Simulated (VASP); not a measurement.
Calculation: PW91 GGA, VASP's PBE PAW potentials (set 64) (plane waves; VASP).

A VASP calculation is set up with these files.

**KPOINTS**
```
Automatic mesh
0
gamma
 9 9 6
```

File POSCAR:
```
PtTe2
1.0
  2.0471335404  -3.5457389066   0.0000000000
  2.0471335404   3.5457389066   0.0000000000
  0.0000000000   0.0000000000   5.4037803610
Te Pt
2 1
Direct
  0.3333330000   0.6666670000   0.2528616907
  0.6666670000   0.3333330000   0.7471383093
  0.0000000000   1.0000000000   0.0000000000
```

### INCAR
```
ALGO = Normal
EDIFF = 1E-7
EDIFFG = -0.01
ENCUT = 520
GGA = 91
IBRION = 2
ISIF = 4
ISMEAR = 1
LASPH = .True.
LCHARG = .False.
LMAXMIX = 6
LREAL = .False.
LWAVE = .False.
NELM = 100
NSW = 30
PREC = Accurate
SIGMA = 0.1
SYSTEM = PtTe2
```

POTCAR, in this order: Te Pt (PBE.64 set). Program: vasp_std.

Output of the run:

**OSZICAR**
```
       N       E                     dE             d eps       ncg     rms          rms(c)
DAV:   1     0.110502652917E+03    0.11050E+03   -0.93107E+03  1860   0.124E+03
DAV:   2    -0.956430297137E+01   -0.12007E+03   -0.11698E+03  2435   0.214E+02
DAV:   3    -0.140319327990E+02   -0.44676E+01   -0.44387E+01  2238   0.450E+01
DAV:   4    -0.140921337452E+02   -0.60201E-01   -0.60176E-01  2619   0.562E+00
DAV:   5    -0.140927728220E+02   -0.63908E-03   -0.63907E-03  2273   0.459E-01    0.121E+01
DAV:   6    -0.137939535769E+02    0.29882E+00   -0.32335E+00  1874   0.165E+01    0.806E+00
DAV:   7    -0.136488147301E+02    0.14514E+00   -0.71019E-01  1874   0.868E+00    0.365E+00
DAV:   8    -0.136272286526E+02    0.21586E-01   -0.76101E-02  2021   0.209E+00    0.954E-01
DAV:   9    -0.136240120506E+02    0.32166E-02   -0.12450E-02  2112   0.108E+00    0.428E-01
DAV:  10    -0.136241473529E+02   -0.13530E-03   -0.15431E-03  2169   0.283E-01    0.765E-02
DAV:  11    -0.136241199473E+02    0.27406E-04   -0.18292E-04  2343   0.123E-01    0.502E-02
DAV:  12    -0.136241181296E+02    0.18177E-05   -0.14195E-05  2112   0.280E-02    0.319E-02
DAV:  13    -0.136241177552E+02    0.37433E-06   -0.35049E-06  2120   0.119E-02    0.609E-03
DAV:  14    -0.136241172843E+02    0.47093E-06   -0.17269E-06  2126   0.122E-02    0.205E-03
DAV:  15    -0.136241173387E+02   -0.54411E-07   -0.13907E-07  1413   0.257E-03
   1 F= -.13624117E+02 E0= -.13623923E+02  d E =-.136241E+02
       N       E                     dE             d eps       ncg     rms          rms(c)
DAV:   1    -0.136243178048E+02   -0.20052E-03   -0.96017E-03  1881   0.624E-01    0.783E-02
DAV:   2    -0.136242987235E+02    0.19081E-04   -0.28012E-04  2021   0.118E-01    0.295E-02
DAV:   3    -0.136242895698E+02    0.91536E-05   -0.15427E-05  2360   0.316E-02    0.163E-02
DAV:   4    -0.136242861159E+02    0.34539E-05   -0.84363E-06  2042   0.212E-02    0.923E-03
DAV:   5    -0.136242857759E+02    0.33995E-06   -0.13516E-06  1993   0.105E-02    0.263E-03
DAV:   6    -0.136242856469E+02    0.12902E-06   -0.12196E-07  1035   0.279E-03    0.100E-03
DAV:   7    -0.136242856394E+02    0.75440E-08   -0.16878E-08   965   0.109E-03
   2 F= -.13624286E+02 E0= -.13624092E+02  d E =-.168301E-03
       N       E                     dE             d eps       ncg     rms          rms(c)
DAV:   1    -0.136244750711E+02   -0.18942E-03   -0.26715E-02  1895   0.104E+00    0.130E-01
DAV:   2    -0.136244238042E+02    0.51267E-04   -0.77816E-04  2007   0.197E-01    0.486E-02
DAV:   3    -0.136243992112E+02    0.24593E-04   -0.42902E-05  2383   0.525E-02    0.270E-02
DAV:   4    -0.136243906298E+02    0.85814E-05   -0.23230E-05  2021   0.353E-02    0.152E-02
DAV:   5    -0.136243899548E+02    0.67508E-06   -0.37441E-06  1979   0.175E-02    0.436E-03
DAV:   6    -0.136243897566E+02    0.19816E-06   -0.36521E-07  1951   0.465E-03    0.197E-03
DAV:   7    -0.136243897236E+02    0.33026E-07   -0.31757E-08   965   0.148E-03
   3 F= -.13624390E+02 E0= -.13624194E+02  d E =-.272385E-03
```

**OUTCAR**
```
------------------------ aborting loop because EDIFF is reached ----------------------------------------
  FORCE on cell =-STRESS in cart. coord.  units (eV):
  Direction    XX          YY          ZZ          XY          YZ          ZX
  --------------------------------------------------------------------------------------
  Total       -0.1937583     -0.1937582     -0.2145231      0.0000000      0.0000000      0.0000000
  in kB       -3.9572200     -3.9572191     -4.3813115      0.0000000      0.0000000      0.0000000
  external PRESSURE =      -4.0985835 kB  Pullay stress =       0.0000000 kB
  volume of cell :       78.45
      direct lattice vectors                 reciprocal lattice vectors
     2.049230834 -3.549371528  0.000000000     0.243993986 -0.140870009  0.000000000
     2.049230834  3.549371528 -0.000000000     0.243993986  0.140870009 -0.000000000
     0.000000000  0.000000000  5.392724975     0.000000000  0.000000000  0.185435008
  FREE ENERGIE OF THE ION-ELECTRON SYSTEM (eV)
  ---------------------------------------------------
  free  energy   TOTEN  =       -13.6243897236 eV

  energy  without entropy=      -13.6238023140  energy(sigma->0) =      -13.62419392

 reached required accuracy - stopping structural energy minimisation
```
(Selected blocks of OUTCAR.)

File CONTCAR:
```
PtTe2
   1.00000000000000
     2.0492308342983461   -3.5493715275041846    0.0000000000000000
     2.0492308342983461    3.5493715275041846   -0.0000000000000000
     0.0000000000000000    0.0000000000000001    5.3927249752420412
  Te              Pt
     2     1
Direct
     0.3333330000000032    0.6666669999999968    0.2538232739431737
     0.6666669999999968    0.3333330000000032    0.7461767260568263
     0.0000000000000000    0.0000000000000000    0.0000000000000000
```

The compound is PtTe2 in the 1T layered structure. This run relaxes it. Symmetry was kept, so distortions that lower it aren't found.
